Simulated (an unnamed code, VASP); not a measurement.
# Zr2NO2 in two plane-wave programs

Wanted: the spread between two codes on one cell, functional and k mesh. The cell is taken from a series of runs on this material, whose earlier steps may have relaxed, scaled, displaced or heated it; both programs get it as it stands.

Program: the unnamed code. Level of theory: plane waves, with VASP 6.6.1 beside it; LDA. Results are calculated unless marked as measured.

### 1. The structure

The cell holds 5 atoms: 1 N, 2 Zr and 2 O. Cell: a = 3.300 Å, b = 3.300 Å, c = 20.000 Å, α = 90.0°, β = 90.0°, γ = 120.0°. Vacuum lies along c.

Coordinates:

```xyz
5
Lattice="3.3000 0.0000 0.0000 -1.6500 2.8579 0.0000 0.0000 0.0000 20.0000" Properties=species:S:1:pos:R:3
N     0.0000    0.0000   10.0000
Zr    0.0000    1.9053   11.2000
Zr    1.6500    0.9526    8.8000
O     1.6500    0.9526   12.2000
O     0.0000    1.9053    7.8000
```

### 2. VASP: single point, LDA, pair 1

A single point takes one fixed geometry, so differences don't come from the geometry; what else differs is listed under the comparison.

Lines of VASP's logs that name or quote its potential files are left out.

Input file INCAR:

```
SYSTEM = Zr2NO2
PREC = Accurate
ENCUT = 520
EDIFF = 1E-06
NELM = 120
ISMEAR = 0
SIGMA = 0.1
LREAL = .FALSE.
ALGO = Normal
GGA = PW92
NBANDS = 26
LASPH = .TRUE.
LORBIT = 11
LWAVE = .FALSE.
LCHARG = .FALSE.
ISIF = 2
LDIPOL = .TRUE.
IDIPOL = 3
DIPOL = 0.5 0.5 0.5
LVHAR = .TRUE.
GGA_COMPAT = .FALSE.
NELMDL = -8
KPAR = 4
```

Input file POSCAR:

```
Zr2NO2
1.0
    3.3000000000      0.0000000000      0.0000000000
   -1.6500000000      2.8578800000      0.0000000000
    0.0000000000      0.0000000000     20.0000000000
N Zr O
1 2 2
Direct
    0.0000000000      0.0000000000      0.5000000000
    0.3333333333      0.6666666667      0.5600000000
    0.6666666667      0.3333333333      0.4400000000
    0.6666666667      0.3333333333      0.6100000000
    0.3333333333      0.6666666667      0.3900000000
```

Input file KPOINTS:

```
Automatic mesh
0
Gamma
6 6 1
0 0 0
```

The projector-augmented-wave data sets are N, Zr_sv and O (LDA family, release 64).

Launch:

```
$ mpirun -np 4 vasp_std
```

Numbers of over 12 decimals in the logs are rounded to 6 here.

What it wrote:

```text
[banner, memory and clock lines left out]
running    4 mpi-ranks, on    1 nodes
 distrk:  each k-point on    1 cores,    4 groups
 distr:  one band on    1 cores,    1 groups

 POSCAR found type information on POSCAR N ZrO
 POSCAR found :  3 types and       5 ions
|                                                                             |
|               ----> ADVICE to this user running VASP <----                  |
|                                                                             |
|     You enforced a specific xc type in the INCAR file but a different       |
|     [... a line on the potential file left out ...]
|     I HOPE YOU KNOW WHAT YOU ARE DOING!                                     |
|                                                                             |

 LDA part: xc-table for (Slater(with rela. corr.)+PW92), standard interpolation
 POSCAR, INCAR and KPOINTS ok, starting setup
 FFT: planning ... GRIDC
 FFT: planning ... GRID_SOFT
 FFT: planning ... GRID
 WAVECAR not read
 entering main loop
       N       E                     dE             d eps       ncg     rms          rms(c)
DAV:   1     0.444332470563E+03    0.44433E+03   -0.20965E+04   404   0.136E+03
DAV:   2    -0.133649919519E+02   -0.45770E+03   -0.45135E+03   444   0.398E+02
DAV:   3    -0.581581083890E+02   -0.44793E+02   -0.44325E+02   540   0.117E+02
DAV:   4    -0.609743081815E+02   -0.28162E+01   -0.28116E+01   614   0.262E+01
DAV:   5    -0.611132162099E+02   -0.13891E+00   -0.13890E+00   542   0.350E+00
DAV:   6    -0.611152153979E+02   -0.19992E-02   -0.19991E-02   520   0.551E-01
DAV:   7    -0.611153416476E+02   -0.12625E-03   -0.12625E-03   550   0.883E-02
DAV:   8    -0.611153435766E+02   -0.19289E-05   -0.19288E-05   520   0.157E-02    0.340E+01
DAV:   9    -0.523884293140E+02    0.87269E+01   -0.61691E+01   392   0.441E+01    0.156E+01
DAV:  10    -0.520415063792E+02    0.34692E+00   -0.77979E+00   450   0.157E+01    0.872E+00
DAV:  11    -0.519101161469E+02    0.13139E+00   -0.15393E+00   510   0.735E+00    0.147E+00
DAV:  12    -0.518792469068E+02    0.30869E-01   -0.26039E-01   474   0.296E+00    0.599E-01
DAV:  13    -0.518781663365E+02    0.10806E-02   -0.19417E-02   484   0.106E+00    0.331E-01
DAV:  14    -0.518776896638E+02    0.47667E-03   -0.30934E-03   510   0.367E-01    0.659E-02
[...]
DAV:  19    -0.518792168226E+02   -0.12744E-03   -0.26947E-05   346   0.213E-02    0.474E-03
DAV:  20    -0.518792817815E+02   -0.64959E-04   -0.59435E-06   366   0.111E-02    0.352E-03
DAV:  21    -0.518793122896E+02   -0.30508E-04   -0.19530E-06   372   0.677E-03    0.154E-03
DAV:  22    -0.518793410477E+02   -0.28758E-04   -0.18669E-06   342   0.532E-03    0.125E-03
DAV:  23    -0.518793601525E+02   -0.19105E-04   -0.99057E-07   320   0.326E-03    0.519E-04
DAV:  24    -0.518793665329E+02   -0.63804E-05   -0.21923E-07   240   0.175E-03    0.378E-04
DAV:  25    -0.518793678343E+02   -0.13014E-05   -0.56797E-08   204   0.103E-03    0.198E-04
DAV:  26    -0.518793680407E+02   -0.20641E-06   -0.15452E-08   186   0.628E-04
   1 F= -.51879368E+02 E0= -.51864083E+02  d E =-.305703E-01
```

Hardware: 4 MPI ranks of AMD EPYC 7R43 (Zen 3), shared host.

From OUTCAR (step 2):

```text
ion  position               nearest neighbor table
   1  0.000  0.000  0.500-   2 2.25   3 2.25   3 2.25   2 2.25   3 2.25   2 2.25
   2  0.333  0.667  0.560-   4 2.15   4 2.15   4 2.15   1 2.25   1 2.25   1 2.25   3 3.06   3 3.06
                             3 3.06
   3  0.667  0.333  0.440-   5 2.15   5 2.15   5 2.15   1 2.25   1 2.25   1 2.25   2 3.06   2 3.06
                             2 3.06
   4  0.667  0.333  0.610-   2 2.15   2 2.15   2 2.15
   5  0.333  0.667  0.390-   3 2.15   3 2.15   3 2.15

  LATTYP: Found a hexagonal cell.
 ALAT       =     3.3000000000
 C/A-ratio  =     6.0606060606

 Subroutine GETGRP returns: Found 12 space group operations
 (whereof 12 operations were pure point group operations)

The static configuration has the point symmetry D_3d.

 Found      7 irreducible k-points:

   k-points           NKPTS =      7   k-points in BZ     NKDIM =      7   number of bands    NBANDS=     26

   dimension x,y,z NGX =    28 NGY =   28 NGZ =  150
   dimension x,y,z NGXF=    56 NGYF=   56 NGZF=  300

   ENCUT  =  520.0 eV  38.22 Ry    6.18 a.u.   6.14  6.14 37.19*2*pi/ulx,y,z

   NELECT =      41.0000    total number of electrons

 k-points in reciprocal lattice and weights: Automatic mesh
   0.00000000  0.00000000  0.00000000       0.028
   0.16666667 -0.00000000  0.00000000       0.167
   0.33333333 -0.00000000  0.00000000       0.167
   0.50000000 -0.00000000  0.00000000       0.083
   0.16666667  0.16666667  0.00000000       0.167
   0.33333333  0.16666667  0.00000000       0.333
   0.33333333  0.33333333  0.00000000       0.056

 dipolmoment           0.000000      0.000000      0.000000 electrons x Angstroem

 average (electrostatic) potential at core
       1 -70.1511       2 -85.0608       3 -85.0608       4 -77.5995       5 -77.5995

 E-fermi :  -0.9912

 k-point     1 :       0.0000    0.0000    0.0000
  band No.  band energies     occupation
    ...
     18      -3.9855      2.00000
     19      -3.8808      2.00000
     20      -3.8808      2.00000
     21      -0.9491      0.55159
     22      -0.9491      0.55153
     23       0.0847      0.00000
     24       1.7837      0.00000
     25       1.7837      0.00000
     26       2.2640      0.00000

 k-point     2 :       0.1667   -0.0000    0.0000
  band No.  band energies     occupation
    ...
     17      -5.1868      2.00000
     18      -4.8742      2.00000
     19      -4.3583      2.00000
     20      -3.6879      2.00000
     21      -1.0321      1.43681
     22      -0.1780      0.00000
     23       0.1722      0.00000
     24       2.0362      0.00000
     25       2.0483      0.00000
     26       2.3296      0.00000

 k-point     3 :       0.3333   -0.0000    0.0000
  band No.  band energies     occupation
    ...
     17      -5.4221      2.00000
     18      -4.5706      2.00000
     19      -4.5334      2.00000
     20      -4.1255      2.00000
     21      -1.4531      2.00000
     22       0.9908      0.00000
     23       1.0168      0.00000
     24       1.8701      0.00000
     25       2.5842      0.00000
     26       2.8456      0.00000

  Total       -4.4245741     -4.4245622      3.9156767     -0.0000000      0.0000000      0.0000000
  in kB      -37.5832321    -37.5831313     33.2605542     -0.0000000      0.0000000      0.0000000
  external PRESSURE =     -13.9686031 kB  Pullay stress =       0.0000000 kB

  energy-cutoff  :      520.00
  volume of cell :      188.62
      direct lattice vectors                 reciprocal lattice vectors
     3.300000000  0.000000000  0.000000000     0.303030303  0.174954862  0.000000000
    -1.650000000  2.857880000  0.000000000     0.000000000  0.349909723  0.000000000
     0.000000000  0.000000000 20.000000000     0.000000000  0.000000000  0.050000000

 POSITION                                       TOTAL-FORCE (eV/Angst)
 -----------------------------------------------------------------------------------
      0.00000      0.00000     10.00000        -0.000000     -0.000000      0.000000
     -0.00000      1.90525     11.20000        -0.000000     -0.000000      3.592510
      1.65000      0.95263      8.80000         0.000000     -0.000000     -3.592510
      1.65000      0.95263     12.20000         0.000000     -0.000000     -1.053443
     -0.00000      1.90525      7.80000         0.000000      0.000000      1.053443
 -----------------------------------------------------------------------------------
    total drift:                                0.000000     -0.000000      0.000000

  FREE ENERGIE OF THE ION-ELECTRON SYSTEM (eV)
  ---------------------------------------------------
  free  energy   TOTEN  =       -51.8793680407 eV

  energy  without entropy=      -51.8487977601  energy(sigma->0) =      -51.86408290

 vacuum level on the upper side and lower side of the slab         4.749         4.749

 total charge
# of ion       s       p       d       tot
------------------------------------------
    1        1.240   2.491   0.000   3.731
    2        2.182   6.052   1.593   9.827
    3        2.182   6.052   1.593   9.827
    4        1.558   3.427   0.000   4.985
    5        1.558   3.427   0.000   4.985
--------------------------------------------------
tot          8.719  21.450   3.186  33.354

[... 3 further parts left out ...]
```

The run ends at a pressure of -1.40 GPa, with forces up to 3.6 eV/Å.

### 3. The unnamed code: single point, LDA, pair 1

The unnamed code runs on its default PAW (the set named soft_2) files.

The same cell, functional (in two slightly different forms), mesh and smearing now go to the unnamed code, which takes its cutoff from its data sets.

Input file input.yaml:

```yaml
crystal:
  lattice:
    - [3.3, 0.0, 0.0]
    - [-1.65, 2.85788, 0.0]
    - [0.0, 0.0, 20.0]
  atoms:
    - { symbol: "N", position: [0.0, 0.0, 0.5] }
    - { symbol: Zr, position: [0.333333, 0.666667, 0.56] }
    - { symbol: Zr, position: [0.666667, 0.333333, 0.44] }
    - { symbol: O, position: [0.666667, 0.333333, 0.61] }
    - { symbol: O, position: [0.333333, 0.666667, 0.39] }
  periodic: [true, true, false]
kpoints:
  mp_grid: { grid: [6, 6, 1] }
hamiltonian:
  xc: lda
scf:
  occupations: { method: gaussian, width: 0.1 }
output:
  forces: true
  stress: true
  eigenvalues: true
```

Launch:

```
$ dft run input.yaml --threads 8 --pin off --max-ram 14336MiB --backend cpu --events-out ev --progress --plain --runs-dir out
```

What it wrote:

```text
Warning: crystal.periodic: the lattice vector that does not repeat stood 0.000° off the slab's normal, 20.000 Å along it as the deck builds it. The run solves the slab on a vector along the normal, 32.600 Å long, with every atom where it was (on the deck's vector they left 15.60 Å outside them, and the widest stretch free of ions among them is 1.20 Å). A fractional position that the run reports is one of the run's ce [...]
Warning: the atoms were moved onto the symmetric positions of the space group found under crystal.symmetry.tolerance 1.0e-5 (fractional; no operation is sought that the atoms, as they stand in a round, miss by more than twice it, and no atom is moved by as much as it), and the run uses the moved positions. Before a round's move an operation carried an atom to 3.30e-6 Å from where it should land, the largest such dist [...]
crystal.periodic: the lattice vector that does not repeat stood 0.000° off the slab's normal, 20.000 Å along it as the deck builds it. The run solves the slab on a vector along the normal, 32.600 Å long, with every atom where it was (on the deck's vector they left 15.60 Å outside them, and the widest stretch free of ions among them is 1.20 Å). A fractional position that the run reports is one of the run's cell, which [...]
Engine: dft, aarch64-unknown-linux-gnu
Pseudopotentials: kind: paw
Pseudopotential: N, paw, valence charge 5, recommended cutoff 420 eV (normal), N.paw
Pseudopotential: Zr, paw, valence charge 12, recommended cutoff 420 eV (normal), Zr.paw
Pseudopotential: O, paw, valence charge 6, recommended cutoff 420 eV (normal), O.paw
Functional definition: SPW92
  exchange = slater_x
  correlation = pw_c
Crystal: 5 atoms, lattice volume = 307.451 Å³
Basis set: ecut = 420 eV, 6121 PW (Γ)
Bands: 26, of which v1, the nominal top of the filled ones, is band 21 counted from 1 (20 counted from 0)
Symmetry: 12 space group operations
Space group: P-3m1 (ITA 164), of the structure as read, at distance tolerance 6.7e-5 Å
k-points: 7 of 36
Non-local potential: N, projectors of the file, l = 0: 2, l = 1: 2, l = 2: 1
Non-local potential: Zr, projectors of the file, l = 0: 3, l = 1: 2, l = 2: 2, l = 3: 2
Non-local potential: O, projectors of the file, l = 0: 2, l = 1: 2, l = 2: 1
PAW form: soft (Blöchl's): semilocal exchange-correlation on the pseudo side does not see the compensation charge
PAW frozen core: N, regenerated for the run's functional, and the local potential with it (the file was generated under x = pbe(κ = 0.804, μ = 0.219515), c = pbe(β = 0.066725))
PAW frozen core: Zr, regenerated for the run's functional, and the local potential with it (the file was generated under x = pbe(κ = 0.804, μ = 0.219515), c = pbe(β = 0.066725))
PAW frozen core: O, regenerated for the run's functional, and the local potential with it (the file was generated under x = pbe(κ = 0.804, μ = 0.219515), c = pbe(β = 0.066725))
PAW one-centre angular grid: N, 110 points (default); XC on 64 Gauss nodes
PAW one-centre angular grid: Zr, 590 points (default); XC on 64 Gauss nodes
PAW one-centre angular grid: O, 110 points (default); XC on 64 Gauss nodes
Initial density: superposition of atomic densities (neutral atoms: chi_scale 0, normalization atom), corrected by the library's trained network
Initial wavefunctions: pseudopotential atomic-orbital guess
Functional: x = slater, c = lda
SCF iter   1: F=—  HF=-9646.997409 eV  |F-HF|=—  |Δ(HF+E_count)|=         —  Δρ=6.60e-3  dr2=1.42e-1  ethr=1.77e-3  ⟨swp⟩=11.3  Hψ=1295  notcnv=0
preconditioner: auto → LDOS  [metal: Δε(μ)=0.071 eV  Ē_g=9.827 eV  σ=0.100 eV  W_gap=0.38  n_scr=20 (ndim 8)  ℏωp=10.6 eV  f_vac=0.775  D(μ)=5.87/eV (n_scr^D=18)  β→1.0]
SCF iter   2: F=—  HF=-9646.971013 eV  |F-HF|=—  |Δ(HF+E_count)|=   2.64e-2  Δρ=2.76e-3  dr2=1.30e-2  ethr=3.46e-4  ⟨swp⟩=3.3  Hψ=427  notcnv=0  defer=6
SCF iter   3: F=—  HF=-9646.970996 eV  |F-HF|=—  |Δ(HF+E_count)|=   1.65e-5  Δρ=1.42e-3  dr2=6.69e-3  ethr=3.17e-5  ⟨swp⟩=3.6  Hψ=409  notcnv=0  defer=6
SCF iter   4: F=—  HF=-9646.970117 eV  |F-HF|=—  |Δ(HF+E_count)|=   8.79e-4  Δρ=5.55e-4  dr2=1.16e-3  ethr=1.63e-5  ⟨swp⟩=2.3  Hψ=239  notcnv=0  defer=6
SCF iter   5: F=—  HF=-9646.970045 eV  |F-HF|=—  |Δ(HF+E_count)|=   7.16e-5  Δρ=1.12e-4  dr2=1.17e-4  ethr=2.84e-6  ⟨swp⟩=3.1  Hψ=364  notcnv=0  defer=6
SCF iter   6: F=—  HF=-9646.970067 eV  |F-HF|=—  |Δ(HF+E_count)|=   2.14e-5  Δρ=8.61e-5  dr2=3.20e-5  ethr=2.84e-7  ⟨swp⟩=3.3  Hψ=387  notcnv=0  defer=6
SCF iter   7: F=—  HF=-9646.969903 eV  |F-HF|=—  |Δ(HF+E_count)|=   1.64e-4  Δρ=2.83e-5  dr2=3.50e-6  ethr=7.80e-8  ⟨swp⟩=3.4  Hψ=324  notcnv=0  defer=6
SCF iter   8: F=—  HF=-9646.969904 eV  |F-HF|=—  |Δ(HF+E_count)|=   7.90e-7  Δρ=8.19e-6  dr2=2.35e-7  ethr=8.55e-9  ⟨swp⟩=3.6  Hψ=366  notcnv=0  defer=6
SCF iter   9: F=-9646.969904 eV  HF=-9646.969904 eV  |F-HF|=3.05e-8  |Δ(HF+E_count)|=   3.33e-7  Δρ=2.31e-6  dr2=1.66e-8  ethr=2.44e-10  ⟨swp⟩=15.9  Hψ=1172  notcnv=0
SCF 1 converged in 9 iterations: F = -9646.969904 eV  dr2 = 1.66e-8
  greatest PAW one-centre occupation: 0.997 electrons in one spin orbital (limit 2), on the Zr atom at site 2 (counted from 0), in its partial waves of l = 0
SCF converged after 9 iterations
Free energy (F): -9646.969904 eV
Harris-Foulkes:  -9646.969904 eV  (|F-HF|=3.05e-8)
Internal energy: -9646.939395 eV  (E = F + TS)
E sigma→0 (E₀):  -9646.954649 eV
Entropy (-TS):   -0.030510 eV (-6.102 meV/atom)
Fermi energy:    -5.719125 eV
--- Per-component energies (eV) ---
  E_band       = -950.692896
  E_kinetic    = 1151.684690
  E_local      = -104094.579083  (includes V_loc(G=0)·N_el)
  E_nonlocal   = 308.899995
  E_hartree    = 51294.601339
  E_xc         = -528.991224
  E_vxc        = -648.311017  (∫ρ·V_xc dr)
  E_paw        = -6108.327612  (= ΣΔE_a)
  E_vpaw       = -257.602133  (= ΣTr[D̂ρ^β])
  E_aug_tail   = 0.005104  (compensation charges beyond the density's cutoff)
  E_ewald      = 48328.752707
  E_core_change = 1.014689  (= ΣΔE_core)
  E_smearing   = -0.030510  (= −TS)
  E_closure    = -0.000000  (closes the sum)
  Σ components = -9646.969904   (vs F -9646.969904, Δ=0.00e0)
--- Forces (eV/Å), atoms counted from 1 ---
  atom   1  N      0.00000000     0.00000000     0.00000000
  atom   2  Zr     0.00000000    -0.00000000     3.58472440
  atom   3  Zr    -0.00000000     0.00000000    -3.58472440
  atom   4  O     -0.00000000    -0.00000000    -1.08325565
  atom   5  O      0.00000000     0.00000000     1.08325565
  max |Σ_I F_I| component: 4.44e-16 eV/Å
--- 2D stress c σ (N/m, compression-positive) ---
       -7.921720      -0.000000       0.000000
       -0.000000      -7.921720       0.000000
        0.000000       0.000000       0.000000
  P = ½ c Tr σ = -7.9217 N/m
--- Band table (eV; the first three rows and the last of 7) ---
  k-point 0: bands = [... 17 lower, -8.7197, -8.6165, -8.6165, -5.6723, -5.6723, -4.6487, -2.9417, -2.9417, ... 1 higher]
  k-point 1: bands = [... 17 lower, -9.6099, -9.0932, -8.4240, -5.7598, -4.9035, -4.5546, -2.6957, -2.6769, ... 1 higher]
  k-point 2: bands = [... 17 lower, -9.3075, -9.2743, -8.8627, -6.1839, -3.7366, -3.7116, -2.8600, -2.1459, ... 1 higher]
  k-point 6: bands = [... 17 lower, -9.7045, -9.2860, -9.2860, -4.5859, -4.5859, -4.5506, -2.2731, -1.9875, ... 1 higher]
```

Elapsed: 1.6 s, on 8 threads of Arm Neoverse V1, shared host; peak memory 0.65 GiB.

The column dr2 measures how far the density is from self-consistency, as an energy; F and HF (Harris–Foulkes) agree once it is small.

### 4. Differences

Known differences besides the potentials themselves: the unnamed code cuts the interaction across the vacuum, VASP repeats the sheet with a dipole correction (LDIPOL); the cutoff is 420 eV in the unnamed code and 520 eV in VASP; VASP's log shows a relativistic correction to its local exchange, the unnamed code's none. Total energies have different zeros and are not compared.

Forces (eV/Å; atoms numbered as in POSCAR):

| atom | unnamed code x, y, z | VASP x, y, z |
| --- | --- | --- |
| N1 | 0.000, 0.000, 0.000 | 0.000, 0.000, 0.000 |
| Zr2 | 0.000, 0.000, 3.585 | 0.000, 0.000, 3.593 |
| Zr3 | 0.000, 0.000, -3.585 | 0.000, 0.000, -3.593 |
| O4 | 0.000, 0.000, -1.083 | 0.000, 0.000, -1.053 |
| O5 | 0.000, 0.000, 1.083 | 0.000, 0.000, 1.053 |

The forces differ by 11 meV/Å r.m.s., which is 0.8 % of the r.m.s. force of 1.367 eV/Å (both taken over all components). Where the cell holds vacuum, a pressure given here is an average over it and none of the material.

(Continued in part 2 of 2.)

[Lines on the potential files, build, host, timing and source positions are cut from VASP's logs without a mark.]

[Logs are printed without paths, hosts, clocks, repeated set-up lines and the standing remarks that a program may print on its own settings, such as how far it seeks lower states.]

[Hosts, paths, dates, database ids (printed as entryN), source tags and the programs' standing remarks are cut or masked in the printed files.]

[VASP runs that did not converge can be left out without a line of their own.]
